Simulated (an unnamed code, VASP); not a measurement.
## CaSnO3 (perovskite CaSnO3) in two plane-wave programs

One calculation is typed for both programs; each brings its own data sets. How far apart do they land? The cell is generated by rule, not measured, and may not be a known phase. The cell is taken from a series of runs on this material, whose earlier steps may have relaxed, scaled, displaced or heated it; both programs get it as it stands.

Method: plane waves, with VASP 6.6.1 beside it; HSE06, in the unnamed code.

The structure was built from a prototype and need not be the compound's stable phase.

## Step 1: Starting point

The structure is cubic, space group Pm-3m (No. 221). The conventional cell has a = 3.950 Å, b = 3.950 Å, c = 3.950 Å, α = 90.00°, β = 90.00°, γ = 90.00°. Nearest to Ca lie 12 O at 2.79 Å. Nearest to Sn lie 6 O at 1.98 Å. Nearest to O lie 2 Sn at 1.98 Å and 4 Ca at 2.79 Å. Farther neighbours and most contacts between anions are not listed.

As a file:

```cif
data_structure
_symmetry_space_group_name_H-M 'Pm-3m'
_symmetry_Int_Tables_number 221
_cell_length_a 3.9500
_cell_length_b 3.9500
_cell_length_c 3.9500
_cell_angle_alpha 90.000
_cell_angle_beta 90.000
_cell_angle_gamma 90.000
_cell_volume 61.63
loop_
_atom_site_label
_atom_site_type_symbol
_atom_site_symmetry_multiplicity
_atom_site_Wyckoff_symbol
_atom_site_fract_x
_atom_site_fract_y
_atom_site_fract_z
_atom_site_occupancy
Ca1 Ca 1 a 0.00000 0.00000 0.00000 1
Sn1 Sn 1 b 0.50000 0.50000 0.50000 1
O1 O 3 c 0.50000 0.50000 0.00000 1
```

## Step 2: VASP: single point, HSE06

With cell and atoms fixed, the geometry can't cause a difference; cores, projectors, grids and the points listed under the comparison can.

Lines of VASP's logs that name or quote its potential files are left out.

The run reads the wave functions of an earlier VASP run, which isn't shown here.

INCAR reads:

```
SYSTEM = CaSnO3
PREC = Accurate
ENCUT = 520
EDIFF = 1E-06
NELM = 100
ISMEAR = 0
SIGMA = 0.01
LREAL = .FALSE.
ALGO = Normal
LHFCALC = .TRUE.
AEXX = 0.25
GGA = PE
HFSCREEN = 0.208
LASPH = .TRUE.
NBANDS = 27
PRECFOCK = Fast
LORBIT = 11
LWAVE = .FALSE.
LCHARG = .FALSE.
KPAR = 8
ISIF = 2
```

POSCAR reads:

```
CaSnO3
1.0
    3.9500000000      0.0000000000      0.0000000000
    0.0000000000      3.9500000000      0.0000000000
    0.0000000000      0.0000000000      3.9500000000
Ca Sn O
1 1 3
Direct
    0.0000000000      0.0000000000      0.0000000000
    0.5000000000      0.5000000000      0.5000000000
    0.5000000000      0.5000000000      0.0000000000
    0.0000000000      0.5000000000      0.5000000000
    0.5000000000      0.0000000000      0.5000000000
```

KPOINTS reads:

```
Automatic mesh
0
Gamma
6 6 6
0 0 0
```

The projector-augmented-wave data sets are Ca_sv, Sn_d and O (PBE family, release 64).

Started as:

```bash
> mpirun -np 8 vasp_std
```

Numbers of over 12 decimals in the logs are rounded to 6 here.

Output:

```text
[banner, memory and clock lines left out]
running    8 mpi-ranks, on    1 nodes
 distrk:  each k-point on    1 cores,    8 groups
 distr:  one band on    1 cores,    1 groups

 POSCAR found type information on POSCAR CaSnO
 POSCAR found :  3 types and       5 ions
|                                                                             |
|           W    W    AA    RRRRR   N    N  II  N    N   GGGG   !!!           |
|           W    W   A  A   R    R  NN   N  II  NN   N  G    G  !!!           |
|           W    W  A    A  R    R  N N  N  II  N N  N  G       !!!           |
|           W WW W  AAAAAA  RRRRR   N  N N  II  N  N N  G  GGG   !            |
|           WW  WW  A    A  R   R   N   NN  II  N   NN  G    G                |
|           W    W  A    A  R    R  N    N  II  N    N   GGGG   !!!           |
|                                                                             |
|     For optimal performance we recommend to set                             |
|       NCORE = 2 up to number-of-cores-per-socket                            |
|     NCORE specifies how many cores store one orbital (NPAR=cpu/NCORE).      |
|     This setting can greatly improve the performance of VASP for DFT.       |
|     The default, NCORE=1 might be grossly inefficient on modern             |
|     multi-core architectures or massively parallel machines. Do your        |
|     Unfortunately you need to use the default for GW and RPA                |
|     calculations (for HF NCORE is supported but not extensively tested      |
|     yet).                                                                   |
|                                                                             |

 LDA part: xc-table for (Slater+PW92), standard interpolation
 found WAVECAR, reading the header
 POSCAR, INCAR and KPOINTS ok, starting setup
 FFT: planning ... GRIDC
 FFT: planning ... GRID_SOFT
 FFT: planning ... GRID
 reading WAVECAR
 the WAVECAR file was read successfully
 initial charge from wavefunction
 entering main loop
       N       E                     dE             d eps       ncg     rms          rms(c)
DAV:   1    -0.380775204063E+02   -0.38078E+02   -0.11338E+00  1223   0.105E+01    0.131E+00
DAV:   2    -0.380852613677E+02   -0.77410E-02   -0.76559E-02  1530   0.267E+00    0.988E-01
DAV:   3    -0.380806139107E+02    0.46475E-02   -0.98958E-03  1576   0.109E+00    0.641E-01
DAV:   4    -0.380796343980E+02    0.97951E-03   -0.19380E-03  1650   0.462E-01    0.397E-01
DAV:   5    -0.380792047954E+02    0.42960E-03   -0.41509E-04  1778   0.268E-01    0.236E-01
DAV:   6    -0.380790639318E+02    0.14086E-03   -0.12295E-04  1717   0.134E-01    0.140E-01
DAV:   7    -0.380790172788E+02    0.46653E-04   -0.27678E-05  1744   0.598E-02    0.846E-02
DAV:   8    -0.380790019121E+02    0.15367E-04   -0.96553E-06  1633   0.339E-02    0.512E-02
DAV:   9    -0.380789966829E+02    0.52291E-05   -0.29051E-06  1264   0.198E-02    0.309E-02
DAV:  10    -0.380789952904E+02    0.13926E-05   -0.11678E-06  1100   0.119E-02    0.186E-02
DAV:  11    -0.380789951470E+02    0.14338E-06   -0.64569E-07   959   0.777E-03
   1 F= -.38078995E+02 E0= -.38078995E+02  d E =-.635337-120
```

Hardware: 8 MPI ranks of Intel Xeon Platinum 8259CL at 2.50GHz (Skylake/Cascade Lake), shared host.

OUTCAR, selected parts (step 2):

```text
ion  position               nearest neighbor table
   1  0.000  0.000  0.000-   2 3.42   2 3.42   2 3.42   2 3.42   2 3.42   2 3.42   2 3.42   2 3.42

  LATTYP: Found a simple cubic cell.
 ALAT       =     3.9500000000

 Subroutine GETGRP returns: Found 48 space group operations
 (whereof 48 operations were pure point group operations)

The static configuration has the point symmetry O_h .

 Found     20 irreducible k-points:

   k-points           NKPTS =     20   k-points in BZ     NKDIM =    216   number of bands    NBANDS=     27

   dimension x,y,z NGX =    30 NGY =   30 NGZ =   30
   dimension x,y,z NGXF=    60 NGYF=   60 NGZF=   60

   ENCUT  =  520.0 eV  38.22 Ry    6.18 a.u.   7.34  7.34  7.34*2*pi/ulx,y,z

   NELECT =      42.0000    total number of electrons

 k-points in reciprocal lattice and weights: Automatic mesh
   0.00000000  0.00000000  0.00000000       0.005
   0.16666667  0.00000000  0.00000000       0.028
   0.33333333  0.00000000  0.00000000       0.028
   0.50000000  0.00000000  0.00000000       0.014
   0.16666667  0.16666667  0.00000000       0.056
   0.33333333  0.16666667  0.00000000       0.111
   0.50000000  0.16666667  0.00000000       0.056
   0.33333333  0.33333333  0.00000000       0.056
   0.50000000  0.33333333  0.00000000       0.056
[...]
0.50000000  0.50000000  0.33333333       0.028
   0.50000000  0.50000000  0.50000000       0.005

  exchange ACFDT corr.  =         0.00000000  see jH, gK, PRB 81, 115126

 average (electrostatic) potential at core
       1 -38.3111       2 -93.4711       3 -61.9894       4 -61.9894       5 -61.9894

 E-fermi :   4.3130

 k-point     1 :       0.0000    0.0000    0.0000
  band No.  band energies     occupation
    ...
     17       2.8544      2.00000
     18       2.8544      2.00000
     19       3.0682      2.00000
     20       3.0682      2.00000
     21       3.0682      2.00000
     22       8.4244      0.00000
     23      10.6298      0.00000
     24      10.6298      0.00000
     25      11.2010      0.00000
     26      12.0448      0.00000
    ...

 k-point     2 :       0.1667    0.0000    0.0000
  band No.  band energies     occupation
    ...
     17       2.6597      2.00000
     18       2.7656      2.00000
     19       2.7656      2.00000
     20       3.0031      2.00000
     21       3.0031      2.00000
     22       9.3234      0.00000
     23      10.9333      0.00000
     24      11.0032      0.00000
     25      11.7531      0.00000
     26      12.0881      0.00000
    ...

 k-point     3 :       0.3333    0.0000    0.0000
  band No.  band energies     occupation
    ...
     17       2.3070      2.00000
     18       2.5929      2.00000
     19       2.5929      2.00000
     20       2.8700      2.00000
     21       2.8700      2.00000
     22      11.2311      0.00000
     23      11.6127      0.00000
     24      11.7343      0.00000
     25      12.1783      0.00000
     26      12.9308      0.00000
    ...

  Total        3.7361669      3.7361669      3.7361669      0.0000000      0.0000000     -0.0000000
  in kB       97.1282506     97.1282506     97.1282506      0.0000000      0.0000000     -0.0000000
  external PRESSURE =      97.1282506 kB  Pullay stress =       0.0000000 kB

  energy-cutoff  :      520.00
  volume of cell :       61.63
      direct lattice vectors                 reciprocal lattice vectors
     3.950000000  0.000000000  0.000000000     0.253164557  0.000000000  0.000000000
     0.000000000  3.950000000  0.000000000     0.000000000  0.253164557  0.000000000
     0.000000000  0.000000000  3.950000000     0.000000000  0.000000000  0.253164557

 POSITION                                       TOTAL-FORCE (eV/Angst)
 -----------------------------------------------------------------------------------
      0.00000      0.00000      0.00000         0.000000      0.000000      0.000000
      1.97500      1.97500      1.97500         0.000000      0.000000      0.000000
      1.97500      1.97500      0.00000         0.000000      0.000000      0.000000
      0.00000      1.97500      1.97500         0.000000      0.000000      0.000000
      1.97500      0.00000      1.97500         0.000000      0.000000      0.000000
 -----------------------------------------------------------------------------------
    total drift:                               -0.000003     -0.000003     -0.000003

  FREE ENERGIE OF THE ION-ELECTRON SYSTEM (eV)
  ---------------------------------------------------
  free  energy   TOTEN  =       -38.0789951470 eV

  energy  without entropy=      -38.0789951470  energy(sigma->0) =      -38.07899515

 total charge
# of ion       s       p       d       tot
------------------------------------------
    1        2.008   5.845   0.139   7.992
    2        0.865   1.290  10.579  12.735
    3        1.561   3.573   0.000   5.134
    4        1.561   3.573   0.000   5.134
    5        1.561   3.573   0.000   5.134
--------------------------------------------------
tot          7.556  17.855  10.718  36.129

[... 3 further parts left out ...]
```

The run ends at a pressure of 9.71 GPa.

## Step 3: unnamed code: single point, HSE06

The unnamed code runs on its default PAW (the set named soft_2) files.

The same cell, functional and mesh now go to the unnamed code, which takes its cutoff from its data sets.

input.yaml reads:

```yaml
crystal:
  lattice:
    - [3.95, 0.0, 0.0]
    - [0.0, 3.95, 0.0]
    - [0.0, 0.0, 3.95]
  atoms:
    - { symbol: Ca, position: [0.0, 0.0, 0.0] }
    - { symbol: Sn, position: [0.5, 0.5, 0.5] }
    - { symbol: O, position: [0.5, 0.5, 0.0] }
    - { symbol: O, position: [0.0, 0.5, 0.5] }
    - { symbol: O, position: [0.5, 0.0, 0.5] }
kpoints:
  mp_grid: { grid: [6, 6, 6] }
hamiltonian:
  xc: hse06
scf:
  occupations: { method: fixed }
  convergence: { dr2_threshold: 1.0e-08 }
output:
  eigenvalues: true
checkpoint:
  write: bulk-hse.run
  compress: false
  write_wavefunctions: false
```

Started as:

```bash
> dft run input.yaml --threads 4 --pin off --max-ram 8192MiB --backend cpu --events-out ev --progress --plain --runs-dir out
```

Output:

```text
Engine: dft, aarch64-unknown-linux-gnu
Pseudopotentials: kind: paw
Pseudopotential: Ca, paw, valence charge 10, recommended cutoff 420 eV (normal), Ca.paw
Pseudopotential: Sn, paw, valence charge 14, recommended cutoff 420 eV (normal), Sn.paw
Pseudopotential: O, paw, valence charge 6, recommended cutoff 420 eV (normal), O.paw
Functional definition: HSE06
  parameter a = 0.25
  parameter omega = 0.11/bohr
  exchange = pbe_x - a*pbe_x_sr(omega) + a*exact_x_sr(omega)
  correlation = pbe_c
davidson cushion auto → on  (no smearing: the cushion is to keep the highest requested band from converging to the state above it; pin scf.eigensolver.cushion to override)
Crystal: 5 atoms, lattice volume = 61.630 Å³
Basis set: ecut = 420 eV, 1213 PW (Γ)
Bands: 26, of which v1, the nominal top of the filled ones, is band 21 counted from 1 (20 counted from 0)
Symmetry: 48 space group operations
Space group: Pm-3m (ITA 221), of the structure as read, at distance tolerance 4.0e-5 Å
k-points: 20 of 216
Non-local potential: Ca, projectors of the file, l = 0: 3, l = 1: 2, l = 2: 2
Non-local potential: Sn, projectors of the file, l = 0: 2, l = 1: 2, l = 2: 2, l = 3: 2
Non-local potential: O, projectors of the file, l = 0: 2, l = 1: 2, l = 2: 1
PAW form: soft (Blöchl's): semilocal exchange-correlation on the pseudo side does not see the compensation charge
PAW frozen core: Ca, regenerated for the run's functional, and the local potential with it (the file was generated under x = pbe(κ = 0.804, μ = 0.219515), c = pbe(β = 0.066725))
PAW frozen core: Sn, regenerated for the run's functional, and the local potential with it (the file was generated under x = pbe(κ = 0.804, μ = 0.219515), c = pbe(β = 0.066725))
PAW frozen core: O, regenerated for the run's functional, and the local potential with it (the file was generated under x = pbe(κ = 0.804, μ = 0.219515), c = pbe(β = 0.066725))
PAW one-centre angular grid: Ca, 110 points (default); XC on 64 Gauss nodes
PAW one-centre angular grid: Sn, 590 points (default); XC on 64 Gauss nodes
PAW one-centre angular grid: O, 110 points (default); XC on 96 Gauss nodes
Initial density: superposition of atomic densities (neutral atoms: chi_scale 0, normalization atom), corrected by the library's trained network
Initial wavefunctions: pseudopotential atomic-orbital guess
Functional: x = pbe(κ = 0.804, μ = 0.219515), c = pbe(β = 0.066725), warm-up for x = pbe(κ = 0.804, μ = 0.219515) + 0.25 (exact − pbe) at short range (hse, ω = 0.207870 Å⁻¹), c = pbe(β = 0.066725); HSE06 as pw.x's `hse` composes it (authors' and Libxc's form: `xc: wpbeh`)
SCF iter   1: F=—  HF=-9545.951796 eV  |F-HF|=—  |Δ(HF+E_count)|=         —  Δρ=1.44e-3  dr2=9.49e-4  ethr=1.77e-3  ⟨swp⟩=10.2  Hψ=2813  notcnv=0
preconditioner: auto → none  [insulator: Δε(μ)=2.521 eV  Ē_g=17.742 eV  n_scr=18 (ndim 8)  ℏωp=29.9 eV  f_vac=0.001]
SCF iter   2: F=-9545.953230 eV  HF=-9545.953199 eV  |F-HF|=3.10e-5  |Δ(HF+E_count)|=   1.40e-3  Δρ=8.43e-4  dr2=2.21e-4  ethr=2.26e-6  ⟨swp⟩=6.0  Hψ=2081  notcnv=0  defer=2
SCF 1 stopped early in 2 iterations: F = -9545.953230 eV  dr2 = 2.21e-4
  greatest PAW one-centre occupation: 0.997 electrons in one spin orbital (limit 2), on the Sn atom at site 1 (counted from 0), in its partial waves of l = 2
Initial density: handed on by an earlier stage of this run
Initial wavefunctions: those handed on with the density
Functional: x = pbe(κ = 0.804, μ = 0.219515) + 0.25 (exact − pbe) at short range (hse, ω = 0.207870 Å⁻¹), c = pbe(β = 0.066725); HSE06 as pw.x's `hse` composes it (authors' and Libxc's form: `xc: wpbeh`)
Exchange kernel: α = 0.2500, screened, ω = 0.2079 Å⁻¹, Wigner–Seitz truncation, v(0) = 1046.7443 eV·Å³, q-mesh 6×6×6, nearest image of the exchange supercell L = 23.70 Å, pair-density grid 20×20×20, without the augmentation charges, whose exchange is taken in its separable form by FFT convolution over the k-point mesh (sized by the pseudopotential files, 27×27×27 at the most), smooth part of the exact exchange by density-matrix convolution
Frozen-core exchange: fock
SCF iter   1: F=—  HF=-9550.593711 eV  |F-HF|=—  |Δ(HF+E_count)|=         —  Δρ=9.31e-3  dr2=6.01e-2  ethr=5.27e-6  ⟨swp⟩=8.1  Hψ=2722  notcnv=0
preconditioner: auto → none  [insulator: Δε(μ)=4.280 eV  Ē_g=20.752 eV  n_scr=18 (ndim 8)  ℏωp=29.9 eV  f_vac=0.000]
SCF iter   2: F=—  HF=-9550.574512 eV  |F-HF|=—  |Δ(HF+E_count)|=   1.92e-2  Δρ=5.88e-3  dr2=9.32e-3  ethr=5.27e-6  ⟨swp⟩=5.0  Hψ=2064  notcnv=0
SCF iter   3: F=—  HF=-9550.590509 eV  |F-HF|=—  |Δ(HF+E_count)|=   1.60e-2  Δρ=2.70e-3  dr2=3.50e-3  ethr=5.27e-6  ⟨swp⟩=4.5  Hψ=1582  notcnv=0
iter 4 solved again at ethr=5.12e-7 eV; its pass at ethr=5.27e-6 eV (dr2=2.15e-4 eV) is discarded
SCF iter   4: F=—  HF=-9550.589387 eV  |F-HF|=—  |Δ(HF+E_count)|=   1.12e-3  Δρ=7.61e-4  dr2=3.02e-4  ethr=5.12e-7  ⟨swp⟩=2.9  Hψ=2470  notcnv=0
SCF iter   5: F=—  HF=-9550.589996 eV  |F-HF|=—  |Δ(HF+E_count)|=   6.09e-4  Δρ=5.48e-4  dr2=1.62e-4  ethr=5.05e-7  ⟨swp⟩=4.2  Hψ=1414  notcnv=0
SCF iter   6: F=-9550.589943 eV  HF=-9550.589946 eV  |F-HF|=2.44e-6  |Δ(HF+E_count)|=   4.99e-5  Δρ=8.18e-5  dr2=1.06e-5  ethr=3.68e-7  ⟨swp⟩=3.4  Hψ=1417  notcnv=0
SCF 2 stopped early in 6 iterations: F = -9550.589943 eV  dr2 = 1.06e-5
hybrid outer 1: dexx = +2.048e-2 eV, tail = 9.85e-5 eV
Exchange kernel: α = 0.2500, screened, ω = 0.2079 Å⁻¹, Wigner–Seitz truncation, v(0) = 1046.7443 eV·Å³, q-mesh 6×6×6, nearest image of the exchange supercell L = 23.70 Å, pair-density grid 20×20×20, without the augmentation charges, whose exchange is taken in its separable form by FFT convolution over the k-point mesh (sized by the pseudopotential files, 27×27×27 at the most), smooth part of the exact exchange by density-matrix convolution
Frozen-core exchange: fock
SCF iter   1: F=—  HF=-9550.589227 eV  |F-HF|=—  |Δ(HF+E_count)|=         —  Δρ=6.82e-5  dr2=2.82e-6  ethr=1.17e-6  ⟨swp⟩=3.9  Hψ=1275  notcnv=0
preconditioner: auto → none  [insulator: Δε(μ)=4.283 eV  Ē_g=20.556 eV  n_scr=18 (ndim 8)  ℏωp=29.9 eV  f_vac=0.003]
iter 2 solved again at ethr=3.56e-10 eV; its pass at ethr=5.28e-9 eV (dr2=1.49e-7 eV) is discarded
SCF iter   2: F=—  HF=-9550.589228 eV  |F-HF|=—  |Δ(HF+E_count)|=   7.67e-7  Δρ=2.51e-5  dr2=3.98e-7  ethr=3.56e-10  ⟨swp⟩=2.2  Hψ=3031  notcnv=0
SCF iter   3: F=—  HF=-9550.589231 eV  |F-HF|=—  |Δ(HF+E_count)|=   2.51e-6  Δρ=1.89e-5  dr2=1.01e-7  ethr=3.55e-10  ⟨swp⟩=5.3  Hψ=1934  notcnv=0
SCF iter   4: F=—  HF=-9550.589231 eV  |F-HF|=—  |Δ(HF+E_count)|=   3.66e-8  Δρ=4.32e-6  dr2=1.04e-8  ethr=2.29e-10  ⟨swp⟩=3.4  Hψ=1276  notcnv=0
SCF iter   5: F=-9550.589231 eV  HF=-9550.589231 eV  |F-HF|=2.22e-9  |Δ(HF+E_count)|=   5.97e-8  Δρ=3.41e-6  dr2=3.10e-9  ethr=9.97e-12  ⟨swp⟩=5.6  Hψ=1980  notcnv=0
SCF 3 converged in 5 iterations: F = -9550.589231 eV  dr2 = 3.10e-9
hybrid outer 2: dexx = +2.365e-6 eV, tail = 6.47e-8 eV, Δε = 2.29e-3 eV (about 7.77e-5 eV left of the loop's levels)
the search or the solves at the SCF's close seem to have found levels that the self-consistency loop had missed (the run counts 1). By its estimate they hold under 1e-12 electrons; where the run keeps them, the occupations were computed again with them
hybrid SCF converged: 2 outer / 11 inner (+2 warm-up), last move |dexx| = 2.36e-6 eV, tail = 6.47e-8 eV
Stability not checked: this state was not tested for a lower state beside it, because the functional holds exact exchange (a hybrid, or Hartree-Fock), whose exchange loop this test does not read (fock_operator; see scf.lower_state_search)
Free energy (F): -9550.589230 eV
Frozen-core exchange: fock
Harris-Foulkes:  -9550.589230 eV  (|F-HF|=2.22e-9)
Internal energy: -9550.589230 eV  (E = F + TS)
E sigma→0 (E₀):  -9550.589230 eV
Fermi energy:    8.511283 eV
--- Per-component energies (eV) ---
  E_band       = -223.497880
  E_kinetic    = 1003.741079
  E_local      = -2386.129740  (includes V_loc(G=0)·N_el)
  E_nonlocal   = 174.995573
  E_hartree    = 1086.319952
  E_xc         = -587.446839
  E_vxc        = -437.916515  (∫ρ·V_xc dr)
  E_exx        = -125.025462  (= α·E_x^exact, valence–valence)
  E_paw        = -5518.729571  (= ΣΔE_a)
  E_vpaw       = -500.783966  (= ΣTr[D̂ρ^β])
  E_aug_tail   = 0.007269  (compensation charges beyond the density's cutoff)
  E_ewald      = -3198.348159
  E_core_change = 0.026668  (= ΣΔE_core)
  E_smearing   = -0.000000  (= −TS)
  E_closure    = -0.000000  (closes the sum)
  Σ components = -9550.589230   (vs F -9550.589230, Δ=-1.82e-12)
--- Band table (eV; the first three rows and the last of 20) ---
  k-point 0: bands = [... 17 lower, 7.2167, 7.4335, 7.4335, 7.4335, 12.7954, 14.9900, 14.9900, 15.5779, ... 1 higher]
  k-point 1: bands = [... 17 lower, 7.1286, 7.1286, 7.3683, 7.3683, 13.6939, 15.2919, 15.3617, 16.1294, ... 1 higher]
  k-point 2: bands = [... 17 lower, 6.9572, 6.9572, 7.2357, 7.2357, 15.5996, 15.9689, 16.0901, 16.5284, ... 1 higher]
  k-point 19: bands = [... 17 lower, 8.1984, 8.5113, 8.5113, 8.5113, 15.5824, 15.5824, 15.5824, 17.5352, ... 1 higher]
```

Elapsed: 12 s, on 4 threads of Arm Neoverse V2, shared host; peak memory 2.8 GiB.

The column dr2 measures how far the density is from self-consistency, as an energy; F and HF (Harris–Foulkes) agree once it is small.

## Step 4: Side by side

Known differences besides the potentials themselves: exact exchange at q = 0 is treated differently, which shows on coarse meshes; VASP keeps PBE cores, the unnamed code makes them for the functional; fixed occupations in the unnamed code, narrow Gaussian smearing in VASP; the cutoff is 420 eV in the unnamed code and 520 eV in VASP; VASP takes a coarser grid for exact exchange (PRECFOCK = Fast). Total energies have different zeros and are not compared.

Compared:

```csv
quantity,unnamed code,VASP,difference
gap on the k mesh (eV),4.284,4.275,+0.009
```

A gap on the mesh is an upper bound, since the band edges may lie between its points.

## Step 5: Outcome

| Item | Value |
| --- | --- |
| difference in gap on the k mesh (single point, HSE06) | 0.0093 eV |

The difference in gap on the k mesh is 0.0093 eV (single point, HSE06), within the 0.08 eV picked in this series as the mark of a large difference. How closely two codes agree says nothing of how well the functional describes the real material.

[Lines on the potential files, build, host, timing and source positions are cut from VASP's logs without a mark.]

[Logs are printed without paths, hosts, clocks, repeated set-up lines and the standing remarks that a program may print on its own settings, such as how far it seeks lower states.]

[Hosts, paths, dates, database ids (printed as entryN), source tags and the programs' standing remarks are cut or masked in the printed files.]

[VASP runs that did not converge can be left out without a line of their own.]
